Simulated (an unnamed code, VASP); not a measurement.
# Cross-check of ZrSe2 between VASP and the unnamed code, part 2 of 2

Aim: how closely do two programs agree when they are given the same cell, functional and k mesh? Of the first pair: The structure shown is the start of the unnamed-code relaxation below; VASP solves that cell, so the two are compared at the walk's first step.

VASP 6.6.1 and the unnamed code.

So far. Step 3 (VASP: single point, LDA, start cell, pair 1): The run ends at a pressure of -1.03 GPa, with forces up to 0.34 eV/Å. Step 6 (VASP: single point, LDA, relaxed cell, pair 2): The run ends at a pressure of 0.03 GPa, with forces up to 0.041 eV/Å.

## 7. Comparison

What differs besides the data sets and the points named for the pairs above, as far as they apply: the data sets hold 44 valence electrons in the unnamed code (on its PAW soft_1 files) and 24 in VASP. Total energies have different zeros and are not compared.

Compared:

| quantity | unnamed code | VASP | difference |
| --- | --- | --- | --- |
| gap on the k mesh (eV) | 0.697 | 0.687 | +0.010 |

The largest component of a force difference here is 44 meV/Å. A gap on the mesh is an upper bound, since the band edges may lie between its points. Where the cell holds vacuum, a pressure given here is an average over it and none of the material.

## 8. The unnamed code: relaxation, LDA

This run makes the geometry at which the two programs are then compared.

The structure compared here is the end of the unnamed-code relaxation.

File input.yaml:

```yaml
crystal:
  lattice:
    - [3.6127536101, 0.0, 0.0]
    - [-1.8063768051, 3.128736404, 0.0]
    - [0.0, 0.0, 30.46]
  atoms:
    - { symbol: Zr, position: [0.3333333333, 0.6666666667, 0.3282994091] }
    - { symbol: Se, position: [0.6666666667, 0.3333333333, 0.3832209856] }
    - { symbol: Se, position: [0.6666666667, 0.3333333333, 0.2733778326] }
  periodic: [true, true, false]
kpoints:
  mp_grid: { grid: [9, 9, 1] }
hamiltonian:
  xc: lda
  pseudopotentials: { kind: paw, paw: { folder: soft_1 }, xc_functional: pbe }
scf:
  occupations: { method: fixed }
output:
  forces: true
  stress: true
  eigenvalues: true
relax:
  adjacent_minimum: "off"
  f_tol: 0.001
  max_steps: 60
  cell: { stress_2d_tol: 0.002 }
```

Launch:

```bash
> dft run input.yaml --threads 4 --pin off --max-ram 16384MiB --backend cpu --events-out ev --progress --plain --runs-dir out
```

Numbers of over 12 decimals in the logs are rounded to 6 here.

The log of the run:

```text
[...]
Crystal: 3 atoms, lattice volume = 344.300 Å³
Basis set: ecut = 420 eV, 6629 PW (Γ)
Bands: 27, of which v1, the nominal top of the filled ones, is band 22 counted from 1 (21 counted from 0)
Symmetry: 12 space group operations
[...]
k-points: 12 of 81 (time reversal used)
[...]
--- Relaxed structure (4 steps of the walk, 3 accepted, 1 SCFs on fresh bases) ---
[...]
cell:  # Å, volume = 344.3622 Å³
    - [3.613079, 2.8870123178586552e-11, 0.0]
    - [-1.806540, 3.129018, 0.0]
    - [0.0, 0.0, 30.46]
  atoms:
    - { symbol: Zr, position: [0.333333, 0.666667, 0.3282994091] }
    - { symbol: Se, position: [0.666667, 0.333333, 0.383211] }
    - { symbol: Se, position: [0.666667, 0.333333, 0.273388] }
[key lines of the parts left out:]
SCF converged after 7 iterations
Free energy (F): -14847.461413 eV
Fermi energy:    -6.473606 eV
P = ½ c Tr σ = 0.0001 N/m
```

It took 18 s on 4 threads of Arm Neoverse V1, shared host; peak memory 0.67 GiB.

## 9. VASP: single point, LDA, relaxed cell, pair 3

The same cell, functional (in two slightly different forms) and mesh now go to VASP, with its own data sets.

File INCAR:

```
SYSTEM = ZrSe2
PREC = Accurate
ENCUT = 400
EDIFF = 1E-06
NELM = 120
ISMEAR = 0
SIGMA = 0.01
LREAL = .FALSE.
ALGO = Normal
GGA = CA
NBANDS = 18
LASPH = .TRUE.
LORBIT = 11
LWAVE = .FALSE.
LCHARG = .FALSE.
ISIF = 2
LDIPOL = .TRUE.
IDIPOL = 3
DIPOL = 0.5 0.5 0.328
LVHAR = .TRUE.
GGA_COMPAT = .FALSE.
EFERMI = MIDGAP
NELMDL = -8
KPAR = 2
```

File POSCAR:

```
ZrSe2
1.0
    3.6130792839      0.0000000000      0.0000000000
   -1.8065396420      3.1290184457      0.0000000000
    0.0000000000      0.0000000000     30.4600000000
Zr Se
1 2
Direct
    0.3333333333      0.6666666667      0.3282994091
    0.6666666667      0.3333333333      0.3832112574
    0.6666666667      0.3333333333      0.2733875608
```

File KPOINTS:

```
Automatic mesh
0
Gamma
9 9 1
0 0 0
```

The projector-augmented-wave data sets are Zr_sv and Se (LDA family, release 64).

Launch:

```bash
> mpirun -np 2 vasp_std
```

The log of the run:

```text
[... set-up lines as in an earlier step ...]
 entering main loop
       N       E                     dE             d eps       ncg     rms          rms(c)
DAV:   1     0.138566956706E+03    0.13857E+03   -0.92127E+03   584   0.796E+02
DAV:   2    -0.503621159925E+01   -0.14360E+03   -0.14133E+03   584   0.195E+02
DAV:   3    -0.223232829315E+02   -0.17287E+02   -0.17252E+02   828   0.604E+01
DAV:   4    -0.225704299952E+02   -0.24715E+00   -0.24663E+00   616   0.815E+00
[...]
DAV:  23    -0.210521276126E+02   -0.51124E-05   -0.17219E-07   390   0.108E-03    0.313E-04
DAV:  24    -0.210521303980E+02   -0.27854E-05   -0.96811E-08   422   0.912E-04    0.307E-04
DAV:  25    -0.210521310525E+02   -0.65448E-06   -0.12625E-08   310   0.490E-04
   1 F= -.21052131E+02 E0= -.21052131E+02  d E =0.000000E+00
```

Hardware: 2 MPI ranks of Intel Xeon Platinum 8259CL at 2.50GHz (Skylake/Cascade Lake), shared host.

Parts of OUTCAR (step 9):

```text
  Total        0.0614324      0.0614324      0.1037285     -0.0000000      0.0000000      0.0000000
  in kB        0.2858200      0.2858200      0.4826064     -0.0000000      0.0000000      0.0000000
  external PRESSURE =       0.3514155 kB  Pullay stress =       0.0000000 kB

 POSITION                                       TOTAL-FORCE (eV/Angst)
 -----------------------------------------------------------------------------------
     -0.00000      2.08601     10.00000        -0.000000     -0.000000      0.000000
      1.80654      1.04301     11.67261         0.000000      0.000000      0.043968
      1.80654      1.04301      8.32739        -0.000000      0.000000     -0.043968
 -----------------------------------------------------------------------------------
    total drift:                               -0.000000      0.000000      0.000029

  FREE ENERGIE OF THE ION-ELECTRON SYSTEM (eV)
  ---------------------------------------------------
  free  energy   TOTEN  =       -21.0521310525 eV

  energy  without entropy=      -21.0521310525  energy(sigma->0) =      -21.05213105

[... 1 part as in an earlier step ...]

[... 2 further parts left out ...]
[key lines of the parts left out:]
E-fermi :  -3.8855
```

The run ends at a pressure of 0.04 GPa, with forces up to 0.044 eV/Å.

## 10. Differences

What differs besides the data sets and the points named for the pairs above, as far as they apply: fixed occupations in the unnamed code, narrow Gaussian smearing in VASP; the data sets hold 44 valence electrons in the unnamed code (on its PAW soft_1 files) and 24 in VASP; the cutoff is 420 eV in the unnamed code and 400 eV in VASP. Total energies have different zeros and are not compared.

Both answers:

| quantity | unnamed code | VASP | difference |
| --- | --- | --- | --- |
| gap on the k mesh (eV) | 0.697 | 0.687 | +0.010 |

Forces (eV/Å; atoms numbered as in POSCAR):

| atom | unnamed code x, y, z | VASP x, y, z |
| --- | --- | --- |
| Zr1 | 0.000, 0.000, 0.000 | 0.000, 0.000, 0.000 |
| Se2 | 0.000, 0.000, 0.000 | 0.000, 0.000, 0.044 |
| Se3 | 0.000, 0.000, 0.000 | 0.000, 0.000, -0.044 |

The forces differ by 21 meV/Å r.m.s., where the r.m.s. force is 0.000 eV/Å in the unnamed code and 0.021 eV/Å in VASP: the atoms lie near their places of rest in the unnamed code, so a percentage would say little (all taken over all components). A gap on the mesh is an upper bound, since the band edges may lie between its points. Where the cell holds vacuum, a pressure given here is an average over it and none of the material.

## 11. Results

```json
{
  "r.m.s. force difference (single point, LDA, start cell, pair 1)": "17 meV/Å",
  "r.m.s. force difference (single point, LDA, relaxed cell, pair 2)": "21 meV/Å",
  "r.m.s. force difference (single point, LDA, relaxed cell, pair 3)": "21 meV/Å"
}
```

In words: The r.m.s. force difference is 21 meV/Å (single point, LDA, relaxed cell, pair 2), beyond the 12 meV/Å picked in this series as the mark of a large difference. The data sets hold unlike numbers of valence electrons (44 in the unnamed code and 24 in VASP), so part of the differences may come from the potentials. What causes the difference of the single point, LDA, start cell, pair 1 pair stays open here. What causes the difference of the single point, LDA, relaxed cell, pair 2 pair stays open here. What causes the difference of the single point, LDA, relaxed cell, pair 3 pair stays open here. Such differences can come from data sets, numerical settings and the points named under the comparisons, not from the functional's error against experiment.

[Lines on the potential files, build, host, timing and source positions are cut from VASP's logs without a mark.]

[Logs are printed without paths, hosts, clocks, repeated set-up lines and the standing remarks that a program may print on its own settings, such as how far it seeks lower states.]

[Hosts, paths, dates, database ids (printed as entryN), source tags and the programs' standing remarks are cut or masked in the printed files.]

[VASP runs that did not converge can be left out without a line of their own.]
